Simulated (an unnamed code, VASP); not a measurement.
# MoS2 in two plane-wave programs, part 2 of 2

One calculation is typed for both programs; each brings its own data sets. How far apart do they land? The cell is taken from a series of runs on this material, whose earlier steps may have relaxed, scaled, displaced or heated it; both programs get it as it stands.

VASP 6.6.1 and the unnamed code.

So far: The starting structure; VASP: single point, HSE06.

### Step 3. The unnamed code: single point, HSE06

Level of this step: the unnamed code beside VASP: Kohn-Sham DFT, plane waves, HSE06 (unnamed code).

The unnamed code runs on its default PAW (the set named soft_2) files.

The same cell, functional and mesh now go to the unnamed code, which takes its cutoff from its data sets.

The input, input.yaml:

```yaml
crystal:
  lattice:
    - [3.1845368756, 0.0, 0.0]
    - [-1.5922684378, 2.7716792827, 0.0]
    - [0.0, 0.0, 29.5]
  atoms:
    - { symbol: Mo, position: [0.3335037996, 0.6670075992, 0.5] }
    - { symbol: S, position: [0.6665814335, 0.333162867, 0.5528922694] }
    - { symbol: S, position: [0.6665814335, 0.333162867, 0.4471077306] }
  periodic: [true, true, false]
kpoints:
  mp_grid: { grid: [6, 6, 1] }
  band_path:
    path: [[0.0, 0.0, 0.0], [0.5, 0.0, 0.0], [0.3333333333, 0.3333333333, 0.0]]
    npoints: 1
hamiltonian:
  xc: hse06
scf:
  occupations: { method: fixed }
  n_extra_bands: 5
output:
  eigenvalues: true
  write_density: true
  write_potential: true
  elf: true
  volumetric_format: npy
```

Command:

```console
$ dft run input.yaml --threads 3 --pin off --max-ram 92160MiB --backend cuda --devices 1 --max-vram 13GiB --events-out ev --progress --plain --runs-dir out
```

Numbers of over 12 decimals in the logs are rounded to 6 here.

What it wrote:

```text
scf.n_extra_bands = 5 over 13 filled bands (N_el = 26.0): the run solves 18 bands
GPUs: using 1 of 1 available (devices: 1).
Engine: dft, x86_64-unknown-linux-gnu
Pseudopotentials: kind: paw
Pseudopotential: Mo, paw, valence charge 14, recommended cutoff 420 eV (normal), Mo.paw
Pseudopotential: S, paw, valence charge 6, recommended cutoff 420 eV (normal), S.paw
Functional definition: HSE06
  parameter a = 0.25
  parameter omega = 0.11/bohr
  exchange = pbe_x - a*pbe_x_sr(omega) + a*exact_x_sr(omega)
  correlation = pbe_c
davidson cushion auto → on  (no smearing: the cushion is to keep the highest requested band from converging to the state above it; pin scf.eigensolver.cushion to override)
device memory: the entry about to start is reckoned to put 1.2 GiB on a device that reports 66.3 GiB free (of which the cap on the GPU budget leaves the run 13.0 GiB)
GPU FFT provider: cuFFT
GPU libraries: cuBLAS 13.8.2, cuFFT 12.4.0, cuSOLVER 12.3.4
Crystal: 3 atoms, lattice volume = 260.382 Å³
Basis set: ecut = 420 eV, 5151 PW (Γ)
Bands: 18, of which v1, the nominal top of the filled ones, is band 13 counted from 1 (12 counted from 0)
Symmetry: 4 space group operations
Space group: Amm2 (ITA 38), of the structure as read, at distance tolerance 6.4e-5 Å
k-points: 13 of 36 (time reversal used)
Non-local potential: Mo, projectors of the file, l = 0: 3, l = 1: 2, l = 2: 2, l = 3: 1
Non-local potential: S, projectors of the file, l = 0: 2, l = 1: 2, l = 2: 2
PAW form: soft (Blöchl's): semilocal exchange-correlation on the pseudo side does not see the compensation charge
PAW frozen core: Mo, regenerated for the run's functional, and the local potential with it (the file was generated under x = pbe(κ = 0.804, μ = 0.219515), c = pbe(β = 0.066725))
PAW frozen core: S, regenerated for the run's functional, and the local potential with it (the file was generated under x = pbe(κ = 0.804, μ = 0.219515), c = pbe(β = 0.066725))
PAW one-centre angular grid: Mo, 590 points (default); XC on 64 Gauss nodes
PAW one-centre angular grid: S, 110 points (default); XC on 64 Gauss nodes
Initial density: superposition of atomic densities (neutral atoms: chi_scale 0, normalization atom), corrected by the library's trained network
Initial wavefunctions: pseudopotential atomic-orbital guess
GPU buffer pool allocated for 115200 grid points (all kernels)
GPU transforms: local potential and band sums: pruned to the plane-wave sphere, on 24×24×200
Functional: x = pbe(κ = 0.804, μ = 0.219515), c = pbe(β = 0.066725), warm-up for x = pbe(κ = 0.804, μ = 0.219515) + 0.25 (exact − pbe) at short range (hse, ω = 0.207870 Å⁻¹), c = pbe(β = 0.066725); HSE06 as pw.x's `hse` composes it (authors' and Libxc's form: `xc: wpbeh`)
SCF iter   1: F=—  HF=-6762.802128 eV  |F-HF|=—  |Δ(HF+E_count)|=         —  Δρ=2.50e-3  dr2=4.76e-3  ethr=1.77e-3  ⟨swp⟩=11.8  Hψ=1224  notcnv=0
preconditioner: auto → none  [insulator: Δε(μ)=1.596 eV  Ē_g=8.746 eV  n_scr=16 (ndim 8)  ℏωp=9.8 eV  f_vac=0.762]
SCF iter   2: F=—  HF=-6762.809900 eV  |F-HF|=—  |Δ(HF+E_count)|=   7.77e-3  Δρ=1.37e-3  dr2=2.95e-3  ethr=1.83e-5  ⟨swp⟩=6.0  Hψ=888  notcnv=0  defer=6
SCF iter   3: F=—  HF=-6762.813879 eV  |F-HF|=—  |Δ(HF+E_count)|=   3.98e-3  Δρ=1.45e-3  dr2=1.47e-2  ethr=1.13e-5  ⟨swp⟩=5.0  Hψ=738  notcnv=0  defer=5  recentre
iter 4 solved again at ethr=3.72e-7 eV; its pass at ethr=1.13e-5 eV (dr2=9.67e-5 eV) is discarded
SCF iter   4: F=-6762.812431 eV  HF=-6762.812405 eV  |F-HF|=2.58e-5  |Δ(HF+E_count)|=   1.47e-3  Δρ=2.44e-4  dr2=1.04e-4  ethr=3.72e-7  ⟨swp⟩=4.8  Hψ=1354  notcnv=0  defer=5
SCF 1 stopped early in 4 iterations: F = -6762.812431 eV  dr2 = 1.04e-4
  greatest PAW one-centre occupation: 0.998 electrons in one spin orbital (limit 2), on the Mo atom at site 0 (counted from 0), in its partial waves of l = 0
device memory: the entry about to start is reckoned to put 1.9 GiB (of the 2.0 GiB reckoned in all, the device holds 0.1 GiB already) on a device that reports 62.3 GiB free (of which the cap on the GPU budget leaves the run 12.9 GiB)
GPU FFT provider: cuFFT
GPU libraries: cuBLAS 13.8.2, cuFFT 12.4.0, cuSOLVER 12.3.4
Initial density: handed on by an earlier stage of this run
Initial wavefunctions: those handed on with the density
GPU buffer pool allocated for 115200 grid points (all kernels)
GPU transforms: local potential and band sums: pruned to the plane-wave sphere, on 24×24×200
Functional: x = pbe(κ = 0.804, μ = 0.219515) + 0.25 (exact − pbe) at short range (hse, ω = 0.207870 Å⁻¹), c = pbe(β = 0.066725); HSE06 as pw.x's `hse` composes it (authors' and Libxc's form: `xc: wpbeh`)
Exchange kernel: α = 0.2500, screened, ω = 0.2079 Å⁻¹, Wigner–Seitz truncation, v(0) = 1044.5606 eV·Å³, q-mesh 6×6×1, nearest image of the exchange supercell L = 19.11 Å, pair-density grid 15×15×128, without the augmentation charges, whose exchange is taken in its separable form by FFT convolution over the k-point mesh (sized by the pseudopotential files, 20×20×200 at the most), smooth part of the exact exchange by density-matrix convolution in up to 5.54 GiB of GPU memory as planned if the GPU has room (build and FFT work areas not counted)
Frozen-core exchange: fock
SCF iter   1: F=—  HF=-6765.828590 eV  |F-HF|=—  |Δ(HF+E_count)|=         —  Δρ=5.65e-3  dr2=1.75e-1  ethr=4.01e-6  ⟨swp⟩=10.8  Hψ=1203  notcnv=0
preconditioner: auto → none  [insulator: Δε(μ)=2.144 eV  Ē_g=10.221 eV  n_scr=16 (ndim 8)  ℏωp=9.8 eV  f_vac=0.763]
SCF iter   2: F=—  HF=-6765.876427 eV  |F-HF|=—  |Δ(HF+E_count)|=   4.78e-2  Δρ=7.78e-3  dr2=5.18e-1  ethr=4.01e-6  ⟨swp⟩=6.9  Hψ=1148  notcnv=0  recentre
SCF iter   3: F=—  HF=-6765.797763 eV  |F-HF|=—  |Δ(HF+E_count)|=   7.87e-2  Δρ=1.74e-3  dr2=1.10e-2  ethr=4.01e-6  ⟨swp⟩=5.5  Hψ=1009  notcnv=0
SCF iter   4: F=—  HF=-6765.802378 eV  |F-HF|=—  |Δ(HF+E_count)|=   4.61e-3  Δρ=7.83e-4  dr2=1.99e-3  ethr=4.01e-6  ⟨swp⟩=4.0  Hψ=767  notcnv=0  defer=3
SCF iter   5: F=—  HF=-6765.801964 eV  |F-HF|=—  |Δ(HF+E_count)|=   4.14e-4  Δρ=2.25e-4  dr2=1.22e-4  ethr=4.01e-6  ⟨swp⟩=3.4  Hψ=627  notcnv=0
SCF iter   6: F=—  HF=-6765.802308 eV  |F-HF|=—  |Δ(HF+E_count)|=   3.44e-4  Δρ=1.91e-4  dr2=2.51e-4  ethr=2.02e-7  ⟨swp⟩=5.0  Hψ=802  notcnv=0  defer=3
SCF iter   7: F=-6765.802265 eV  HF=-6765.802266 eV  |F-HF|=1.33e-7  |Δ(HF+E_count)|=   4.24e-5  Δρ=1.03e-5  dr2=7.99e-7  ethr=2.02e-7  ⟨swp⟩=3.5  Hψ=657  notcnv=0
SCF 2 stopped early in 7 iterations: F = -6765.802265 eV  dr2 = 7.99e-7
hybrid outer 1: dexx = +8.445e-3 eV, tail = 1.14e-5 eV
GPU FFT provider: cuFFT
GPU libraries: cuBLAS 13.8.2, cuFFT 12.4.0, cuSOLVER 12.3.4
GPU buffer pool allocated for 115200 grid points (all kernels)
GPU transforms: local potential and band sums: pruned to the plane-wave sphere, on 24×24×200
Exchange kernel: α = 0.2500, screened, ω = 0.2079 Å⁻¹, Wigner–Seitz truncation, v(0) = 1044.5606 eV·Å³, q-mesh 6×6×1, nearest image of the exchange supercell L = 19.11 Å, pair-density grid 15×15×128, without the augmentation charges, whose exchange is taken in its separable form by FFT convolution over the k-point mesh (sized by the pseudopotential files, 20×20×200 at the most), smooth part of the exact exchange by density-matrix convolution in up to 5.54 GiB of GPU memory as planned if the GPU has room (build and FFT work areas not counted)
Frozen-core exchange: fock
SCF iter   1: F=—  HF=-6765.802239 eV  |F-HF|=—  |Δ(HF+E_count)|=         —  Δρ=1.86e-5  dr2=4.25e-7  ethr=2.19e-7  ⟨swp⟩=3.6  Hψ=579  notcnv=0
preconditioner: auto → none  [insulator: Δε(μ)=2.101 eV  Ē_g=10.153 eV  n_scr=16 (ndim 8)  ℏωp=9.8 eV  f_vac=0.764]
iter 2 solved again at ethr=1.24e-10 eV; its pass at ethr=1.55e-9 eV (dr2=3.22e-8 eV) is discarded
SCF iter   2: F=-6765.802239 eV  HF=-6765.802239 eV  |F-HF|=8.41e-10  |Δ(HF+E_count)|=   4.22e-8  Δρ=7.32e-6  dr2=5.19e-8  ethr=1.24e-10  ⟨swp⟩=3.8  Hψ=1310  notcnv=0  defer=4
SCF 3 converged in 2 iterations: F = -6765.802239 eV  dr2 = 5.19e-8
hybrid outer 2: dexx = +1.907e-7 eV, tail = 1.13e-7 eV, Δε = 1.11e-3 eV (about 1.12e-4 eV left of the loop's levels)
device memory: the entry about to start is reckoned to put 0.8 GiB on a device that reports 60.5 GiB free (of which the cap on the GPU budget leaves the run 13.0 GiB)
NSCF: frozen V_eff on 3 k-points
WARN: The output density's exchange-correlation potential varies sharply where the density is thin. Do not read a vacuum level from v_tot or v_xc, or from such a field of the output density. On a cell that repeats whose density bears no net charge and no dipole along the vacuum's axis use v_es (v_loc + v_h of the components); under efield.dipole_correction with no amplitude use v_es + v_field, which holds any externa [...]
hybrid SCF converged: 2 outer / 9 inner (+4 warm-up), last move |dexx| = 1.91e-7 eV, tail = 1.13e-7 eV
Stability not checked: this state was not tested for a lower state beside it, because the functional holds exact exchange (a hybrid, or Hartree-Fock), whose exchange loop this test does not read (fock_operator; see scf.lower_state_search)
Free energy (F): -6765.802239 eV
Frozen-core exchange: fock
Harris-Foulkes:  -6765.802239 eV  (|F-HF|=8.41e-10)
Internal energy: -6765.802239 eV  (E = F + TS)
E sigma→0 (E₀):  -6765.802239 eV
Fermi energy:    -6.397788 eV
--- Per-component energies (eV) ---
  E_band       = -622.898727
  E_kinetic    = 652.275081
  E_local      = -43004.369717  (includes V_loc(G=0)·N_el)
  E_nonlocal   = 196.855095
  E_hartree    = 21064.640007
  E_xc         = -302.985584
  E_vxc        = -322.464164  (∫ρ·V_xc dr)
  E_exx        = -64.262698  (= α·E_x^exact, valence–valence)
  E_paw        = -4413.788244  (= ΣΔE_a)
  E_vpaw       = -145.958974  (= ΣTr[D̂ρ^β])
  E_aug_tail   = 0.000043  (compensation charges beyond the density's cutoff)
  E_ewald      = 19106.459718
  E_core_change = -0.625942  (= ΣΔE_core)
  E_smearing   = -0.000000  (= −TS)
  E_closure    = 0.000000  (closes the sum)
  Σ components = -6765.802239   (vs F -6765.802239, Δ=9.09e-13)
--- Band table (eV; the first three rows and the last of 13) ---
  k-point 0: bands = [... 9 lower, -8.4499, -8.1210, -8.0885, -6.4053, -2.9323, -2.9011, -2.6943, -2.6462, ... 1 higher]
  k-point 1: bands = [... 9 lower, -8.9495, -8.6921, -7.7141, -6.7581, -3.4465, -3.0976, -3.0775, -2.2455, ... 1 higher]
  k-point 2: bands = [... 9 lower, -9.5829, -8.3112, -8.0186, -7.5198, -3.5485, -3.4170, -2.2010, -1.4130, ... 1 higher]
  k-point 12: bands = [... 9 lower, -10.0338, -9.0993, -8.4055, -6.9916, -3.6186, -2.8974, -2.2385, -1.0478, ... 1 higher]
  the weakly bound empty levels are not read free of the cell's end (exact_exchange)
```

It took 13 s on 1 × NVIDIA H100 80GB HBM3 (shared by up to 6 runs) with 3 threads of AMD EPYC 7R13 (Zen 3), shared host; peak memory 1.5 GiB.

### Step 4. Side by side

Known differences besides the potentials themselves: exact exchange at q = 0 is treated differently, which shows on coarse meshes; VASP keeps PBE cores, the unnamed code makes them for the functional; fixed occupations in the unnamed code, narrow Gaussian smearing in VASP; the unnamed code cuts the interaction across the vacuum, VASP repeats the sheet with a dipole correction (LDIPOL); the cutoff is 420 eV in the unnamed code and 400 eV in VASP; VASP takes a coarser grid for exact exchange (PRECFOCK = Fast). Total energies have different zeros and are not compared.

The two programs side by side:

```
              quantity  unnamed  VASP  difference
gap on the k mesh (eV)   2.101  2.103      -0.002
```

A gap on the mesh is an upper bound, since the band edges may lie between its points. Where the cell holds vacuum, a pressure given here is an average over it and none of the material.

### Step 5. Summary of results

```json
{"difference in gap on the k mesh (single point, HSE06)": "-0.0016 eV"}
```

In words: The difference in gap on the k mesh is -0.0016 eV (single point, HSE06), within the 0.08 eV picked in this series as the mark of a large difference. How closely two codes agree says nothing of how well the functional describes the real material.

[Lines on the potential files, build, host, timing and source positions are cut from VASP's logs without a mark.]

[Logs are printed without paths, hosts, clocks, repeated set-up lines and the standing remarks that a program may print on its own settings, such as how far it seeks lower states.]

[Hosts, paths, dates, database ids (printed as entryN), source tags and the programs' standing remarks are cut or masked in the printed files.]

[VASP runs that did not converge can be left out without a line of their own.]
